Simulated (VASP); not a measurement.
Output of a VASP run:

**OSZICAR**
```
...
DAV:   5    -0.409335145803E+02   -0.11505E-05   -0.38951E-06  3128   0.110E-02    0.974E-03
DAV:   6    -0.409335143006E+02    0.27967E-06   -0.36549E-06  2600   0.972E-03
  12 F= -.40933514E+02 E0= -.40933514E+02  d E =-.203157E-03
       N       E                     dE             d eps       ncg     rms          rms(c)
DAV:   1    -0.409336558253E+02   -0.14124E-03   -0.15479E-01  2112   0.304E+00    0.127E-01
DAV:   2    -0.409338236695E+02   -0.16784E-03   -0.41358E-03  2608   0.582E-01    0.731E-02
DAV:   3    -0.409337355015E+02    0.88168E-04   -0.26490E-04  3504   0.127E-01    0.290E-02
DAV:   4    -0.409337225489E+02    0.12953E-04   -0.38318E-05  2992   0.541E-02    0.841E-03
DAV:   5    -0.409337226150E+02   -0.66183E-07   -0.29847E-06  2112   0.165E-02
  13 F= -.40933723E+02 E0= -.40933723E+02  d E =-.208314E-03
       N       E                     dE             d eps       ncg     rms          rms(c)
DAV:   1    -0.409337263225E+02   -0.37737E-05   -0.10210E-02  2112   0.783E-01    0.320E-02
DAV:   2    -0.409337378508E+02   -0.11528E-04   -0.27531E-04  2624   0.150E-01    0.186E-02
DAV:   3    -0.409337321915E+02    0.56593E-05   -0.17562E-05  3496   0.324E-02    0.764E-03
DAV:   4    -0.409337313524E+02    0.83911E-06   -0.24029E-06  2120   0.141E-02
  14 F= -.40933731E+02 E0= -.40933731E+02  d E =-.217052E-03
       N       E                     dE             d eps       ncg     rms          rms(c)
DAV:   1    -0.409338603163E+02   -0.12812E-03   -0.78736E-03  2504   0.862E-01    0.847E-02
DAV:   2    -0.409337737376E+02    0.86579E-04   -0.53122E-04  2760   0.197E-01    0.375E-02
DAV:   3    -0.409337447839E+02    0.28954E-04   -0.90789E-05  3536   0.883E-02    0.163E-02
DAV:   4    -0.409337447206E+02    0.63380E-07   -0.13070E-05  3240   0.190E-02    0.107E-02
DAV:   5    -0.409337445342E+02    0.18640E-06   -0.88723E-07  1344   0.729E-03
  15 F= -.40933745E+02 E0= -.40933745E+02  d E =-.131817E-04
       N       E                     dE             d eps       ncg     rms          rms(c)
DAV:   1    -0.409337469340E+02   -0.22134E-05   -0.13540E-04  2488   0.112E-01    0.107E-02
DAV:   2    -0.409337456128E+02    0.13212E-05   -0.12166E-05  2992   0.277E-02    0.567E-03
DAV:   3    -0.409337448243E+02    0.78851E-06   -0.97396E-07  1208   0.110E-02
  16 F= -.40933745E+02 E0= -.40933745E+02  d E =-.134718E-04
       N       E                     dE             d eps       ncg     rms          rms(c)
DAV:   1    -0.409337492962E+02   -0.36834E-05   -0.28023E-04  2488   0.165E-01    0.159E-02
DAV:   2    -0.409337457021E+02    0.35941E-05   -0.17316E-05  2512   0.364E-02    0.710E-03
DAV:   3    -0.409337446630E+02    0.10391E-05   -0.34454E-06  2352   0.178E-02    0.433E-03
DAV:   4    -0.409337448696E+02   -0.20662E-06   -0.57450E-07  1104   0.680E-03
  17 F= -.40933745E+02 E0= -.40933745E+02  d E =-.135172E-04
       N       E                     dE             d eps       ncg     rms          rms(c)
DAV:   1    -0.409337475061E+02   -0.28431E-05   -0.41079E-03  2376   0.588E-01    0.277E-02
DAV:   2    -0.409337604483E+02   -0.12942E-04   -0.23957E-04  2400   0.129E-01    0.151E-02
DAV:   3    -0.409337578862E+02    0.25620E-05   -0.96850E-06  3456   0.270E-02    0.582E-03
DAV:   4    -0.409337577717E+02    0.11457E-06   -0.93173E-07  1616   0.916E-03
  18 F= -.40933758E+02 E0= -.40933758E+02  d E =-.129020E-04
```

**OUTCAR**
```
------------------------ aborting loop because EDIFF is reached ----------------------------------------
  FORCE on cell =-STRESS in cart. coord.  units (eV):
  Direction    XX          YY          ZZ          XY          YZ          ZX
  --------------------------------------------------------------------------------------
  Total        0.0007759      0.0007759     -0.0009846      0.0000000     -0.0000000      0.0000000
  in kB        0.0196491      0.0196492     -0.0249344      0.0000000     -0.0000000      0.0000000
  external PRESSURE =       0.0047880 kB  Pullay stress =       0.0000000 kB
  volume of cell :       63.27
      direct lattice vectors                 reciprocal lattice vectors
     2.815335873  1.625435544  2.304169192     0.177598703  0.102536640  0.144665288
    -2.815335873  1.625435544  2.304169192    -0.177598703  0.102536640  0.144665288
     0.000000000 -3.250870168  2.304169221     0.000000000 -0.205073278  0.144665329
 POSITION                                       TOTAL-FORCE (eV/Angst)
 -----------------------------------------------------------------------------------
      0.00000      0.00000      6.80637        -0.000000     -0.000000     -0.005152
      0.00000      0.00000      3.41691        -0.000000      0.000000      0.003187
      1.40709      0.81239      4.41137         0.000984      0.000568      0.000655
     -1.40709      0.81239      4.41137        -0.000984      0.000568      0.000655
      0.00000     -1.62477      4.41137        -0.000000     -0.001136      0.000655
 -----------------------------------------------------------------------------------
    total drift:                               -0.000000     -0.000003      0.000150
  FREE ENERGIE OF THE ION-ELECTRON SYSTEM (eV)
  ---------------------------------------------------
  free  energy   TOTEN  =       -40.9337577717 eV

  energy  without entropy=      -40.9337577716  energy(sigma->0) =      -40.93375777

 reached required accuracy - stopping structural energy minimisation
```
(Selected blocks of OUTCAR.)

**POSCAR**
```
KNbO3
1
    2.9294250000     1.6913050000     2.4020880000
   -2.9294250000     1.6913050000     2.4020880000
    0.0000000000    -3.3826090000     2.4020880000
K Nb O
1 1 3
Direct
  0.9867300000   0.9867300000   0.9867300000
  0.4969400000   0.4969400000   0.4969400000
  0.9688600000   0.4704700000   0.4704700000
  0.4704700000   0.9688600000   0.4704700000
  0.4704700000   0.4704700000   0.9688600000
```

Write an INCAR and KPOINTS that could have produced this output.

This is not unique; one that fits is the input of the run itself, PBEsol GGA, plane waves, VASP's PBE PAW potentials (set 64).

### INCAR
```
SYSTEM = KNbO3
PREC = Accurate; ENCUT = 400; LREAL = .False.
LASPH = .True.
EDIFF = 1E-6; NELM = 100; ALGO = Normal
LMAXMIX = 4
ISMEAR = -1; SIGMA = 0.05
GGA = PS
IBRION = 2; NSW = 50; ISIF = 3
EDIFFG = -0.01
LWAVE = .False.; LCHARG = .False.
```

### KPOINTS
```
Automatic mesh
0
Gamma
7 7 7
0 0 0
```

POTCAR, in this order: K_sv Nb_sv O (PBE.64 set). Program: vasp_std.

At this cut-off the stress carries a Pulay error, which pulls relaxed volumes low. Energy and stress use the plane-wave basis of the starting cell.

The structure comes from a computed database's KNbO3 entry (R3m); how it stands against other phases isn't given here. This run relaxes it. Symmetry was kept, so distortions that lower it aren't found. The run is one of a series of settings (EDIFFG = -0.01, IBRION = 2, ISIF = 3, NSW = 50 against the base run), some of them coarse on purpose.
